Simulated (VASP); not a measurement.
```
Be2C
1.0
    0.03247     2.16453     2.16453
    2.19699     0.00000     2.19699
    2.16453     2.16453     0.03247
Be C
2 1
Direct
  0.25000   0.25000   0.25000
  0.75000   0.75000   0.75000
  0.00000   0.00000   0.00000
```

The numbers are results of PBE GGA, VASP's PBE PAW potentials (set 64) (plane waves; VASP 6.6.1), not measurements. Run with 600 eV cut-off, 8×8×8 Γ-centred mesh, Gaussian smearing of 0.050 eV, potentials Be C.

Question: What does the run give for the energy per atom (σ→0)?

Answer: 
energy per atom (σ→0): -5.815 eV/atom

Total energies compare only between runs with the same potentials, cut-off and functional.

The compound is Be2C in the antifluorite structure. This cell was strained or had an atom moved on purpose.
